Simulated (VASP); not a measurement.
Data:

```
Sn
1.0
    0.00000     3.30939     3.30939
    3.30939     0.00000     3.30939
    3.30939     3.30939     0.00000
Sn
2
Direct
  0.00000   0.00000   0.00000
  0.25000   0.25000   0.25000
```

These are PBE GGA, VASP's PBE PAW potentials (set 64) (plane waves; VASP) values and carry that method's errors. Numerical set-up: PREC = Low, 400 eV cut-off, 6×6×6 Γ-centred mesh, Gaussian smearing of 0.050 eV, potentials Sn_d.

Unless said otherwise, spin-orbit coupling is left out, though it shifts the bands of the heavy elements here.

What does the run give for the energy per atom (σ→0), band gap (on the k-mesh) with the smallest direct gap where there is one?

```json
{
  "band gap (on the k-mesh)": "none (metal, semimetal or under 0.01 eV)",
  "energy per atom (σ→0)": "-3.829 eV/atom"
}
```

Only differences to runs with the same potentials and settings are physical.

The compound is Sn in the diamond structure, grey tin, stable below 13 °C. The cell was not relaxed at this level. The run is one of a series of settings (PREC = Low against the base run), some of them coarse on purpose.
